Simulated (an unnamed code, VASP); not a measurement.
# Cross-check of ZnCl2 (1T-ZnCl2 bilayer, AA) between VASP and the unnamed code

Aim: how closely do two programs agree when they are given the same cell, functional and k mesh? Of the first pair: The structure shown is the start of the unnamed-code relaxation below; VASP solves that cell, so the two are compared at the walk's first step.

Method: plane waves, with VASP 6.6.1 beside it; PBE with D4, in the unnamed code.

**1. The starting structure**

The cell holds 6 atoms: 4 Cl and 2 Zn. Its edges and angles: a = 3.064 Å, b = 3.064 Å, c = 47.624 Å, α = 90.0°, β = 90.0°, γ = 120.0°. Vacuum lies along c.

**2. The unnamed code: relaxation, PBE with D4**

The unnamed code runs on its default PAW (the set named soft_2) files.

The two programs are compared at the cell with which this relaxation starts, whose forces are those of its first step.

The input, input.yaml:

```yaml
crystal:
  lattice:
    - [3.064394, 0.0, 0.0]
    - [-1.532197, 2.6538430512, 0.0]
    - [0.0, 0.0, 47.6236857556]
  atoms:
    - { symbol: Cl, position: [0.6666666667, 0.3333333333, 0.4126098114] }
    - { symbol: Zn, position: [0.0, 0.0, 0.4400314908] }
    - { symbol: Cl, position: [0.3333333333, 0.6666666667, 0.4674531701] }
    - { symbol: Cl, position: [0.6666666667, 0.3333333333, 0.5325468299] }
    - { symbol: Zn, position: [0.0, 0.0, 0.5599685092] }
    - { symbol: Cl, position: [0.3333333333, 0.6666666667, 0.5873901886] }
  periodic: [true, true, false]
kpoints:
  mp_grid: { grid: [12, 12, 1] }
hamiltonian:
  xc: pbe
  dispersion: d4
scf:
  occupations: { method: fermi_dirac, width: 0.05 }
  convergence: { dr2_threshold: 1.0e-09 }
relax:
  f_tol: 0.004
  max_steps: 90
  cell: {}
output:
  write_potential: true
  write_density: true
  volumetric_format: npy
```

Launch:

```
dft run input.yaml --threads 4 --pin off --max-ram 6144MiB --backend cpu --events-out ev --progress --plain --runs-dir out
```

Numbers of over 12 decimals in the logs are rounded to 6 here.

Log:

```text
Warning: relax.cell: scf.convergence.dr2_threshold = 1e-9 eV is looser than the 1.7870042271e-10 eV advised for a relaxation that steers and ends on the stress (1e-10 eV for each atom of the cell: 6, times the square of relax.cell.stress_2d_tol = 0.05 N/m over 18.3 Å (the atoms' height at the walk's start and 5 Å past either face), 2.729e-2 GPa, over a crystal's default 0.05). What an SCF threshold leaves in a stress goes as its square root, and in the free energy as the threshold itself, and one threshold admits the most on a small cell: [figures from the program's tests cut] Set scf.convergence.dr2_threshold to 1.7870042271e-10 eV or tighter. [rest of the remark cut]
Engine: dft, aarch64-unknown-linux-gnu
Pseudopotentials: kind: paw
Pseudopotential: Cl, paw, valence charge 7, recommended cutoff 420 eV (normal), Cl.paw
Pseudopotential: Zn, paw, valence charge 12, recommended cutoff 420 eV (normal), Zn.paw
Functional definition: PBE
  parameter kappa = 0.804
  parameter beta = 0.066725
  exchange = pbe_x(kappa = kappa, mu = beta*pi^2/3)
  correlation = pbe_c(beta = beta)
Crystal: 6 atoms, lattice volume = 387.296 Å³
Basis set: ecut = 420 eV, 7527 PW (Γ), exchange–correlation on 48×48×640 points (8 copies of the dense FFT grid, shifted against one another)
Bands: 32, of which v1, the nominal top of the filled ones, is band 26 counted from 1 (25 counted from 0)
Symmetry: 12 space group operations
Space group: P-3m1 (ITA 164), of the structure as read, at distance tolerance 7.3e-5 Å
k-points: 19 of 144
Non-local potential: Cl, projectors of the file, l = 0: 2, l = 1: 2, l = 2: 2
Non-local potential: Zn, projectors of the file, l = 0: 2, l = 1: 2, l = 2: 3, l = 3: 1
PAW form: soft (Blöchl's): semilocal exchange-correlation on the pseudo side does not see the compensation charge
PAW one-centre angular grid: Cl, 110 points (default); XC on 64 Gauss nodes
PAW one-centre angular grid: Zn, 590 points (default); XC on 64 Gauss nodes
Initial density: superposition of atomic densities (neutral atoms: chi_scale 0, normalization atom), corrected by the library's trained network
Initial wavefunctions: pseudopotential atomic-orbital guess
Functional: x = pbe(κ = 0.804, μ = 0.219515), c = pbe(β = 0.066725)
SCF iter   1: F=—  HF=-10959.716559 eV  |F-HF|=—  |Δ(HF+E_count)|=         —  Δρ=2.90e-3  dr2=3.57e-2  ethr=1.77e-3  ⟨swp⟩=19.7  Hψ=5843  notcnv=0
preconditioner: auto → Resta (q_TF=auto, 1.952 Å⁻¹)  ε∞=2.1  [insulator: Δε(μ)=4.616 eV  Ē_g=13.215 eV  σ=0.050 eV  W_gap=1.00  n_scr=28 (ndim 8)  ℏωp=13.6 eV  f_vac=0.750  D(μ)=0.00/eV (n_scr^D=0)  ε∞_Penn≈2.1  vacuum switching on, ρ_ref=1.3e-2 e/Å³]
SCF iter   2: F=—  HF=-10959.705084 eV  |F-HF|=—  |Δ(HF+E_count)|=   1.15e-2  Δρ=8.61e-4  dr2=2.42e-3  ethr=6.86e-5  ⟨swp⟩=3.9  Hψ=1812  notcnv=0  defer=35
SCF iter   3: F=—  HF=-10959.703250 eV  |F-HF|=—  |Δ(HF+E_count)|=   1.83e-3  Δρ=4.99e-4  dr2=6.69e-4  ethr=4.66e-6  ⟨swp⟩=2.8  Hψ=1327  notcnv=0  defer=35
SCF iter   4: F=—  HF=-10959.703268 eV  |F-HF|=—  |Δ(HF+E_count)|=   1.77e-5  Δρ=1.07e-4  dr2=3.94e-5  ethr=1.29e-6  ⟨swp⟩=2.9  Hψ=1214  notcnv=0  defer=35
SCF iter   5: F=—  HF=-10959.703284 eV  |F-HF|=—  |Δ(HF+E_count)|=   1.58e-5  Δρ=3.75e-5  dr2=2.82e-6  ethr=7.58e-8  ⟨swp⟩=3.0  Hψ=1378  notcnv=0  defer=35
SCF iter   6: F=—  HF=-10959.703351 eV  |F-HF|=—  |Δ(HF+E_count)|=   6.77e-5  Δρ=1.69e-5  dr2=1.29e-6  ethr=5.42e-9  ⟨swp⟩=3.2  Hψ=1469  notcnv=0  defer=35
SCF iter   7: F=—  HF=-10959.703352 eV  |F-HF|=—  |Δ(HF+E_count)|=   5.07e-7  Δρ=3.26e-6  dr2=7.33e-8  ethr=2.49e-9  ⟨swp⟩=2.7  Hψ=1199  notcnv=0  defer=35
SCF iter   8: F=—  HF=-10959.703352 eV  |F-HF|=—  |Δ(HF+E_count)|=   6.14e-9  Δρ=7.75e-7  dr2=1.08e-9  ethr=1.41e-10  ⟨swp⟩=3.3  Hψ=1375  notcnv=0  defer=35
SCF iter   9: F=-10959.703352 eV  HF=-10959.703352 eV  |F-HF|=8.55e-11  |Δ(HF+E_count)|=   2.24e-9  Δρ=1.47e-7  dr2=6.50e-11  ethr=1.92e-12  ⟨swp⟩=11.6  Hψ=5582  notcnv=0
SCF 1 converged in 9 iterations: F = -10959.703352 eV  dr2 = 6.50e-11
  greatest PAW one-centre occupation: 0.991 electrons in one spin orbital (limit 2), on the Zn atom at site 4 (counted from 0), in its partial waves of l = 2
relax step   1: F+E_penalty+E_count = -10959.70335194 eV  Δ(F+E_penalty+E_count) = +0.000e0 eV  max|allowed force component| = 3.797e0 eV/Å  Δτ_max = 0.0000 Å  P = +55.195 N/m  Ω = 387.296 Å³  fix = [c, alpha, beta]  reactions: c +0.000 N/m  (9 SCF iters, accepted)
[...]
iter 1 solved again at ethr=3.55e-6 eV; its pass at ethr=3.10e-3 eV (dr2=1.84e-3 eV) is discarded
SCF iter   1: F=—  HF=-10963.765684 eV  |F-HF|=—  |Δ(HF+E_count)|=         —  Δρ=7.35e-5  dr2=6.88e-7  ethr=3.55e-6  ⟨swp⟩=4.0  Hψ=7087  notcnv=0
eigensolver tolerance schedule: the retry pair's looser diagonalisation over-reported the residual by 2681.29 of it (diagonalisation noise at an unbounded share of the residual, at the tolerance the schedule requests for it); recorded, not acted on — ethr = c·dr2/N_el stays at c = 1.0e-1
preconditioner: auto → Resta (q_TF=auto, 1.857 Å⁻¹)  ε∞=2.0  [insulator: Δε(μ)=4.394 eV  Ē_g=11.873 eV  σ=0.050 eV  W_gap=1.00  n_scr=28 (ndim 8)  ℏωp=11.7 eV  f_vac=0.746  D(μ)=0.00/eV (n_scr^D=0)  ε∞_Penn≈2.0  vacuum switching on, ρ_ref=1.0e-2 e/Å³]
SCF iter   2: F=—  HF=-10963.767434 eV  |F-HF|=—  |Δ(HF+E_count)|=   1.75e-3  Δρ=3.89e-5  dr2=5.96e-7  ethr=1.32e-9  ⟨swp⟩=4.3  Hψ=2109  notcnv=0
SCF iter   3: F=—  HF=-10963.768138 eV  |F-HF|=—  |Δ(HF+E_count)|=   7.04e-4  Δρ=1.53e-5  dr2=3.84e-8  ethr=1.15e-9  ⟨swp⟩=2.1  Hψ=1063  notcnv=0
SCF iter   4: F=—  HF=-10963.768412 eV  |F-HF|=—  |Δ(HF+E_count)|=   2.74e-4  Δρ=1.01e-6  dr2=2.47e-9  ethr=7.39e-11  ⟨swp⟩=3.1  Hψ=1546  notcnv=0
iter 5 met the thresholds in force, and the SCF goes on: an eigenvalue changes by 5.07 meV, over its tolerance of 1.11 meV (output.eigenvalues, Limitations)
SCF iter   5: F=-10963.768417 eV  HF=-10963.768414 eV  |F-HF|=2.25e-6  |Δ(HF+E_count)|=   2.34e-6  Δρ=5.30e-7  dr2=3.15e-10  ethr=1.92e-12  ⟨swp⟩=18.9  Hψ=5727  notcnv=0
SCF iter   6: F=-10963.768417 eV  HF=-10963.768416 eV  |F-HF|=2.61e-7  |Δ(HF+E_count)|=   1.98e-6  Δρ=1.21e-7  dr2=1.77e-11  ethr=1.00e-12  ⟨swp⟩=9.3  Hψ=4547  notcnv=0
SCF 11 converged in 6 iterations: F = -10963.768417 eV  dr2 = 1.77e-11
relax step  11: F+E_penalty+E_count = -10963.76841673 eV  Δ(F+E_penalty+E_count) = -4.952e-4 eV  max|allowed force component| = 1.818e-3 eV/Å  Δτ_max = 0.0000 Å  P = +0.003 N/m  Ω = 522.244 Å³  fix = [c, alpha, beta]  reactions: c +0.000 N/m  stress off target by 2.65e-3 N/m on what of the cell is left free  SCF on the basis re-selected at this cell (its energy is not comparable with the rows above)  (6 SCF iters)
basis re-selected at this cell: Δ(F+E_penalty+E_count) = -4.952e-4 eV, ΔP = -0.001 N/m vs the last step (what re-selecting the basis moved, of the pressure what is left beyond the Pulay correction that the steps carried, after the strain that the cell walked since its last selection, with what the two solves' SCF thresholds leave and, on support functions, any second-order correction that the steps lacked; it is no m [...]
WARN: The input density's exchange-correlation potential varies sharply where the density is thin. Do not read a vacuum level from v_tot or v_xc, or from such a field of the output density. On a cell that repeats whose density bears no net charge and no dipole along the vacuum's axis use v_es (v_loc + v_h of the components); under efield.dipole_correction with no amplitude use v_es + v_field, which holds any external [...]
SCF converged after 6 iterations
an eigenvalue changed by more than its tolerance at an iteration that met the thresholds in force, so the SCF went on 1 time: the last check found none over its tolerance
Free energy (F): -10963.768417 eV
Harris-Foulkes:  -10963.768416 eV  (|F-HF|=2.61e-7)
Internal energy: -10963.768417 eV  (E = F + TS)
E sigma→0 (E₀):  -10963.768417 eV
Fermi energy:    -5.526114 eV
--- Per-component energies (eV) ---
  E_band       = -647.745568
  E_kinetic    = 905.607482
  E_local      = -190131.258897  (includes V_loc(G=0)·N_el)
  E_nonlocal   = 1353.163774
  E_hartree    = 94306.067497
  E_xc         = -699.765405
  E_vxc        = -588.225820  (∫ρ·V_xc dr)
  E_paw        = -6303.341752  (= ΣΔE_a)
  E_vpaw       = -799.166800  (= ΣTr[D̂ρ^β])
  E_aug_tail   = -0.000382  (compensation charges beyond the density's cutoff)
  E_ewald      = 89606.991306
  E_disp       = -1.232040  (pairwise vdW)
  E_smearing   = -0.000000  (= −TS)
  E_closure    = -0.000000  (closes the sum)
  Σ components = -10963.768417   (vs F -10963.768417, Δ=0.00e0)
--- Forces (eV/Å), atoms counted from 1 ---
  atom   1  Cl     0.00000000    -0.00000000    -0.00084904
  atom   2  Zn     0.00000000     0.00000000     0.00181756
  atom   3  Cl     0.00000000     0.00000000    -0.00095882
  atom   4  Cl     0.00000000    -0.00000000     0.00095882
  atom   5  Zn     0.00000000    -0.00000000    -0.00181756
  atom   6  Cl     0.00000000     0.00000000     0.00084904
  max |Σ_I F_I| component: 3.70e-17 eV/Å
--- 2D stress c σ (N/m, compression-positive) ---
        0.002650       0.000000       0.000000
        0.000000       0.002650       0.000000
        0.000000       0.000000       0.000000
  P = ½ c Tr σ = 0.0027 N/m
--- Band table (eV; the first three rows and the last of 19) ---
  k-point 0: bands = [... 22 lower, -7.8482, -7.8482, -7.8138, -7.8138, -3.4140, -2.9358, -1.2315 (-1.2315°), -1.2169 (-1.2169°), ... 2 higher]
  k-point 1: bands = [... 22 lower, -8.0330, -8.0006, -7.8473, -7.8076, -3.1551, -2.7572, -0.9365 (-0.9365°), -0.9193 (-0.9193°), ... 2 higher]
  k-point 2: bands = [... 22 lower, -8.4688, -8.1676, -7.8645, -7.8125, -2.6498, -2.4542, -0.4641 (-0.4641°), -0.3962 (-0.3962°), ... 2 higher]
  k-point 18: bands = [... 22 lower, -8.4178, -8.4178, -8.1535, -8.1535, -2.5026, -2.2635, 0.7990, 0.7990, ... 2 higher]
  ° read free of the cell's end (the report's vacuum.weakly_bound_levels)
--- Relaxed structure (9 steps of the walk, 9 accepted, 2 SCFs on fresh bases) ---
  F+E_penalty+E_count = -10963.76841673 eV   max|allowed force component| = 1.818e-3 eV/Å   (the final SCF, on the basis selected at the relaxed cell)
  cell:  # Å, volume = 522.2442 Å³
    - [3.558443, 0.0, 0]
    - [-1.779221, 3.081702, 0]
    - [0, 0, 47.6236857556]
  atoms:
    - { symbol: Cl, position: [0.666667, 0.333333, 0.409362] }
    - { symbol: Zn, position: [0, 0, 0.438239] }
    - { symbol: Cl, position: [0.333333, 0.666667, 0.467036] }
    - { symbol: Cl, position: [0.666667, 0.333333, 0.532964] }
    - { symbol: Zn, position: [0, 0, 0.561761] }
    - { symbol: Cl, position: [0.333333, 0.666667, 0.590638] }
```

It took 56 s on 4 threads of Arm Neoverse V2, shared host; peak memory 0.99 GiB.

**3. VASP: single point, PBE with D4, start cell, pair 1**

The same cell, functional, mesh and smearing now go to VASP, with its own data sets.

Lines of VASP's logs that name or quote its potential files are left out.

The input, INCAR:

```
SYSTEM = ZnCl2
PREC = Accurate
ENCUT = 400
EDIFF = 1E-06
NELM = 120
ISMEAR = -1
SIGMA = 0.05
LREAL = .FALSE.
ALGO = Normal
GGA = PE
IVDW = 13
NBANDS = 32
LORBIT = 11
LWAVE = .FALSE.
LCHARG = .FALSE.
ISIF = 2
LDIPOL = .TRUE.
IDIPOL = 3
DIPOL = 0.5 0.5 0.5
LVHAR = .TRUE.
LASPH = .TRUE.
GGA_COMPAT = .FALSE.
EFERMI = MIDGAP
NELMDL = -8
KPAR = 2
```

The input, POSCAR:

```
ZnCl2
1.0
    3.0643940000      0.0000000000      0.0000000000
   -1.5321970000      2.6538430000      0.0000000000
    0.0000000000      0.0000000000     47.6236860000
Cl Zn
4 2
Direct
    0.6666666039      0.3333332077      0.4126098093
    0.3333333961      0.6666667923      0.4674531703
    0.6666666039      0.3333332077      0.5325468297
    0.3333333961      0.6666667923      0.5873901907
    0.0000000000      0.0000000000      0.4400314793
    0.0000000000      0.0000000000      0.5599684997
```

The input, KPOINTS:

```
Automatic mesh
0
Gamma
12 12 1
0 0 0
```

Potentials, in the order of the species: Cl and Zn (PBE family, release 64).

Launch:

```
mpirun -np 2 vasp_std
```

Log:

```text
[banner, memory and clock lines left out]
running    2 mpi-ranks, on    1 nodes
 distrk:  each k-point on    1 cores,    2 groups
 distr:  one band on    1 cores,    1 groups

 POSCAR found type information on POSCAR ClZn
 POSCAR found :  2 types and       6 ions
 LDA part: xc-table for (Slater+PW92), standard interpolation
 POSCAR, INCAR and KPOINTS ok, starting setup
 FFT: planning ... GRIDC
 FFT: planning ... GRID_SOFT
 FFT: planning ... GRID
 WAVECAR not read
 entering main loop
       N       E                     dE             d eps       ncg     rms          rms(c)
DAV:   1     0.426252353939E+03    0.42625E+03   -0.18724E+04  1328   0.110E+03
DAV:   2     0.514657362974E+02   -0.37479E+03   -0.36252E+03  1696   0.274E+02
DAV:   3    -0.102489761411E+02   -0.61715E+02   -0.61125E+02  1408   0.123E+02
DAV:   4    -0.122073359249E+02   -0.19584E+01   -0.19539E+01  1528   0.257E+01
DAV:   5    -0.122583102640E+02   -0.50974E-01   -0.50945E-01  1576   0.379E+00
DAV:   6    -0.122601579420E+02   -0.18477E-02   -0.18472E-02  1576   0.702E-01
DAV:   7    -0.122602419500E+02   -0.84008E-04   -0.84003E-04  1648   0.139E-01
DAV:   8    -0.122602455486E+02   -0.35986E-05   -0.35986E-05  1408   0.264E-02    0.244E+01
DAV:   9    -0.114478601016E+02    0.81239E+00   -0.13772E+00  1816   0.394E+01    0.168E+01
DAV:  10    -0.115700572357E+02   -0.12220E+00   -0.36347E+00  1544   0.120E+01    0.410E+00
DAV:  11    -0.114293996346E+02    0.14066E+00   -0.46517E-01  1624   0.111E+01    0.219E+00
DAV:  12    -0.114142655083E+02    0.15134E-01   -0.35231E-01  1672   0.729E+00    0.776E-01
DAV:  13    -0.114103245988E+02    0.39409E-02   -0.59050E-02  1608   0.690E+00    0.159E-01
DAV:  14    -0.114097410517E+02    0.58355E-03   -0.54488E-03  1864   0.190E+00    0.702E-02
DAV:  15    -0.114098193468E+02   -0.78295E-04   -0.13306E-03  1888   0.429E-01    0.750E-02
DAV:  16    -0.114098364234E+02   -0.17077E-04   -0.13561E-04  1928   0.268E-01    0.488E-02
DAV:  17    -0.114098504463E+02   -0.14023E-04   -0.85060E-05  1480   0.611E-02    0.387E-02
DAV:  18    -0.114098548763E+02   -0.44300E-05   -0.43872E-06  1520   0.508E-02    0.273E-02
DAV:  19    -0.114098665383E+02   -0.11662E-04   -0.10310E-05  1848   0.298E-02    0.691E-03
DAV:  20    -0.114098708894E+02   -0.43511E-05   -0.10096E-06  1040   0.104E-02    0.518E-03
DAV:  21    -0.114098744013E+02   -0.35119E-05   -0.64715E-07  1024   0.164E-02    0.482E-03
DAV:  22    -0.114098837992E+02   -0.93979E-05   -0.13276E-06  1032   0.860E-03    0.333E-03
DAV:  23    -0.114098842099E+02   -0.41071E-06   -0.27278E-07  1024   0.423E-03
   1 F= -.13106583E+02 E0= -.13106583E+02  d E =-.590793E-21
```

Hardware: 2 MPI ranks of Intel Xeon Platinum 8488C (Sapphire Rapids), shared host.

[end of part 1 of 2]

[Lines on the potential files, build, host, timing and source positions are cut from VASP's logs without a mark.]

[Logs are printed without paths, hosts, clocks, repeated set-up lines and the standing remarks that a program may print on its own settings, such as how far it seeks lower states.]

[Hosts, paths, dates, database ids (printed as entryN), source tags and the programs' standing remarks are cut or masked in the printed files.]

[VASP runs that did not converge can be left out without a line of their own.]
